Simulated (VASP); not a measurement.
Computed with LDA (Ceperley-Alder, Perdew-Zunger), VASP's LDA PAW potentials (set 64) (plane waves; VASP 6.6.1).

Input for VASP

KPOINTS:
```
Automatic mesh
0
Gamma
6 6 4
0 0 0
```

**INCAR**
```
SYSTEM = InP
PREC = Accurate
ENCUT = 500
EDIFF = 1E-6
NELM = 100
ALGO = Normal
LREAL = .FALSE.
LASPH = .TRUE.
ISMEAR = 0
SIGMA = 0.05
LMAXMIX = 4
LWAVE = .FALSE.
LCHARG = .FALSE.
IBRION = 2
ISIF = 3
NSW = 30
EDIFFG = -0.01
LATTICE_CONSTRAINTS = .FALSE. .FALSE. .TRUE.
```

### POSCAR
```
InP
1.0
  4.0433135913   0.0000000000   0.0000000000
  0.0000000000   4.0433135913   0.0000000000
  0.0000000000   0.0000000000   5.9444602219
In P
2 2
direct
  0.0000000000   0.0000000000   0.0000000000
  0.5000000000   0.5000000000   0.5000000000
  0.5000000000   0.0000000000   0.2500000000
  0.0000000000   0.5000000000   0.7500000000
```

POTCAR, in this order: In_d P (LDA.64 set). Program: vasp_std.

What VASP printed:

OUTCAR:
```
 ion  position               nearest neighbor table
   1  0.000  0.000  0.000-   3 2.51   4 2.51   4 2.51   3 2.51
   2  0.500  0.500  0.500-   3 2.51   4 2.51   3 2.51   4 2.51
   3  0.500  0.000  0.250-   1 2.51   2 2.51   2 2.51   1 2.51
   4  0.000  0.500  0.750-   1 2.51   2 2.51   1 2.51   2 2.51
  LATTYP: Found a simple tetragonal cell.
 ALAT       =     4.0433135913
 C/A-ratio  =     1.4701951970
 Subroutine PRICEL returns following result:
  LATTYP: Found a body centered tetragonal cell.
 ALAT       =     4.0433135913
 C/A-ratio  =     1.4701951970
 Subroutine GETGRP returns: Found  8 space group operations
The static configuration has the point symmetry D_2d.
The dynamic configuration has the point symmetry D_2d.
 Subroutine INISYM returns: Found  8 space group operations
 Subroutine IBZKPT returns following result:
 Found     30 irreducible k-points:

 Following reciprocal coordinates:
            Coordinates               Weight
  0.000000  0.000000  0.000000      1.000000
  0.166667  0.000000  0.000000      4.000000
  0.333333  0.000000  0.000000      4.000000
  0.500000  0.000000  0.000000      2.000000
...
```

OSZICAR:
```
       N       E                     dE             d eps       ncg     rms          rms(c)
DAV:   1     0.297511347890E+03    0.29751E+03   -0.16412E+04  1320   0.184E+03
DAV:   2     0.103911827178E+02   -0.28712E+03   -0.28184E+03  1350   0.424E+02
DAV:   3    -0.189669564877E+02   -0.29358E+02   -0.28945E+02  1612   0.153E+02
DAV:   4    -0.201642055819E+02   -0.11972E+01   -0.11949E+01  1660   0.325E+01
DAV:   5    -0.202267571290E+02   -0.62552E-01   -0.62545E-01  1988   0.644E+00    0.879E+00
DAV:   6    -0.194090513954E+02    0.81771E+00   -0.17664E+00  1830   0.192E+01    0.503E+00
DAV:   7    -0.193284159410E+02    0.80635E-01   -0.66070E-01  2046   0.532E+00    0.162E+00
DAV:   8    -0.193162021478E+02    0.12214E-01   -0.87588E-02  1996   0.359E+00    0.719E-01
DAV:   9    -0.193152829622E+02    0.91919E-03   -0.14930E-02  1812   0.200E+00    0.253E-01
DAV:  10    -0.193148648338E+02    0.41813E-03   -0.17173E-03  2070   0.612E-01    0.112E-01
DAV:  11    -0.193148724094E+02   -0.75757E-05   -0.39295E-04  2068   0.185E-01    0.127E-01
DAV:  12    -0.193148689237E+02    0.34858E-05   -0.54838E-05  1694   0.539E-02    0.282E-02
DAV:  13    -0.193148689638E+02   -0.40126E-07   -0.37594E-06  1298   0.164E-02
   1 F= -.19314869E+02 E0= -.19314869E+02  d E =-.193149E+02
```

OUTCAR:
```
------------------------ aborting loop because EDIFF is reached ----------------------------------------
  FORCE on cell =-STRESS in cart. coord.  units (eV):
  Direction    XX          YY          ZZ          XY          YZ          ZX
  --------------------------------------------------------------------------------------
  Total        1.1856125      1.1856125      0.0141273      0.0000000      0.0000000      0.0000000
  in kB       19.5463684     19.5463684      0.2329077      0.0000000      0.0000000      0.0000000
  external PRESSURE =      13.1085482 kB  Pullay stress =       0.0000000 kB
  volume of cell :       97.18
      direct lattice vectors                 reciprocal lattice vectors
     4.043313591  0.000000000  0.000000000     0.247321900  0.000000000  0.000000000
     0.000000000  4.043313591  0.000000000     0.000000000  0.247321900  0.000000000
     0.000000000  0.000000000  5.944460222     0.000000000  0.000000000  0.168223853
  FREE ENERGIE OF THE ION-ELECTRON SYSTEM (eV)
  ---------------------------------------------------
  free  energy   TOTEN  =       -19.3148689638 eV

  energy  without entropy=      -19.3148689638  energy(sigma->0) =      -19.31486896

 reached required accuracy - stopping structural energy minimisation
```
(Selected blocks of OUTCAR.)

### OUTCAR
```
 val. band max:        5.4762175938   @ k =   0.0000   0.0000   0.0000

 cond. band min:       6.1014685093   @ k =   0.0000   0.0000   0.0000


 Fermi energy:         5.6892426695

 k-point     1 :       0.0000    0.0000    0.0000
  band No.  band energies     occupation
      1      -9.0669      2.00000
      2      -8.8730      2.00000
      3      -8.8562      2.00000
      4      -8.8562      2.00000
      5      -8.7424      2.00000
      6      -8.7423      2.00000
      7      -8.7423      2.00000
      8      -8.6902      2.00000
      9      -8.6892      2.00000
     10      -8.6546      2.00000
     11      -6.3815      2.00000
     12      -3.8976      2.00000
     13      -0.7753      2.00000
     14       3.0846      2.00000
     15       3.0846      2.00000
     16       5.2712      2.00000
     17       5.4762      2.00000
     18       5.4762      2.00000
     19       6.1015      0.00000
     20       7.1000      0.00000
     21       7.7672      0.00000
     22       9.3579      0.00000

 k-point     2 :       0.1667    0.0000    0.0000
  band No.  band energies     occupation
      1      -9.0513      2.00000
      2      -8.8855      2.00000
      3      -8.8579      2.00000
      4      -8.8480      2.00000
      5      -8.7647      2.00000
      6      -8.7493      2.00000
      7      -8.7268      2.00000
      8      -8.6929      2.00000
      9      -8.6869      2.00000
     10      -8.6632      2.00000
     11      -6.1515      2.00000
     12      -3.8487      2.00000
     13      -0.6772      2.00000
     14       2.2962      2.00000
     15       3.2707      2.00000
     16       3.7632      2.00000
     17       4.7211      2.00000
     18       5.3852      2.00000
     19       7.2738      0.00000
     20       7.5486      0.00000
     21       8.9008      0.00000
     22       9.2058      0.00000

 k-point     3 :       0.3333    0.0000    0.0000
  band No.  band energies     occupation
      1      -9.0212      2.00000
...
```

Unless said otherwise, spin-orbit coupling is left out, though it shifts the bands of the heavy elements here.

The compound is InP in the zinc blende structure. This cell is a film held at an in-plane strain of -2 % and -2 %.
